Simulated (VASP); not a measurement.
Output of a VASP run:

OSZICAR:
```
       N       E                     dE             d eps       ncg     rms          rms(c)
DAV:   1     0.371893500433E+02    0.37189E+02   -0.62138E+03  3206   0.126E+03
DAV:   2    -0.890564626563E+01   -0.46095E+02   -0.44592E+02  3407   0.222E+02
DAV:   3    -0.101357330875E+02   -0.12301E+01   -0.12274E+01  3966   0.353E+01
DAV:   4    -0.101520163456E+02   -0.16283E-01   -0.16267E-01  4185   0.397E+00
DAV:   5    -0.101520985675E+02   -0.82222E-04   -0.82221E-04  3954   0.206E-01    0.454E+00
DAV:   6    -0.963161799487E+01    0.52048E+00   -0.28447E+00  3126   0.131E+01    0.143E+00
DAV:   7    -0.963537128825E+01   -0.37533E-02   -0.19037E-02  3964   0.158E+00    0.866E-01
DAV:   8    -0.964203356658E+01   -0.66623E-02   -0.17080E-02  4285   0.175E+00    0.105E-01
DAV:   9    -0.964211631919E+01   -0.82753E-04   -0.83289E-04  3359   0.325E-01    0.434E-02
DAV:  10    -0.964219675221E+01   -0.80433E-04   -0.16208E-04  3431   0.122E-01    0.621E-03
DAV:  11    -0.964219789335E+01   -0.11411E-05   -0.20228E-06  4175   0.195E-02    0.180E-03
DAV:  12    -0.964219790535E+01   -0.12003E-07   -0.54247E-07  3439   0.872E-03
   1 F= -.96421979E+01 E0= -.96421979E+01  d E =-.384511E-17
```

**OUTCAR**
```
------------------------ aborting loop because EDIFF is reached ----------------------------------------
  FORCE on cell =-STRESS in cart. coord.  units (eV):
  Direction    XX          YY          ZZ          XY          YZ          ZX
  --------------------------------------------------------------------------------------
  Total       -0.0137343     -0.0137343     -0.0160865      0.0951654      0.0000000      0.0000000
  in kB       -1.3196931     -1.3196931     -1.5457124      9.1441918      0.0000000      0.0000000
  external PRESSURE =      -1.3950329 kB  Pullay stress =       0.0000000 kB
  volume of cell :       16.67
      direct lattice vectors                 reciprocal lattice vectors
    -0.015208073  2.027743114  2.027743114    -0.244743978  0.244743978  0.246579558
     2.027743114 -0.015208073  2.027743114     0.244743978 -0.244743978  0.246579558
     2.012535041  2.012535041  0.000000000     0.248442879  0.248442879 -0.246579558
  FREE ENERGIE OF THE ION-ELECTRON SYSTEM (eV)
  ---------------------------------------------------
  free  energy   TOTEN  =        -9.6421979054 eV

  energy  without entropy=       -9.6421979054  energy(sigma->0) =       -9.64219791
```
(Selected blocks of OUTCAR.)

POSCAR:
```
LiF
1
   -0.0152080734     2.0277431141     2.0277431141
    2.0277431141    -0.0152080734     2.0277431141
    2.0125350408     2.0125350408     0.0000000000
Li F
1 1
Direct
  0.0000000000   0.0000000000   0.0000000000
  0.5000000000   0.5000000000   0.5000000000
```

### Question
Reconstruct the remaining input files.

### Answer
One answer among several that fit: the input of the run itself, PBE GGA, plane waves, VASP's PBE PAW potentials (set 64).

INCAR:
```
# general
SYSTEM = LiF
PREC   = Accurate
ENCUT  = 600
LREAL  = .False.   # projection in real space or not
LASPH  = .True.

# electronic loop
EDIFF  = 1E-7
NELM   = 100
ALGO   = Normal

# smearing
ISMEAR = 0   # Gaussian
SIGMA  = 0.05   # width (eV)

# functional
GGA    = PE   # PBE

# ions
ISIF   = 2

# output
LWAVE  = .False.
LCHARG = .False.
```

KPOINTS:
```
Automatic mesh
0
Gamma
10 10 10
0 0 0
```

POTCAR, in this order: Li_sv F (PBE.64 set). Program: vasp_std.

The compound is LiF in the rock salt structure. This cell was strained or had an atom moved on purpose.
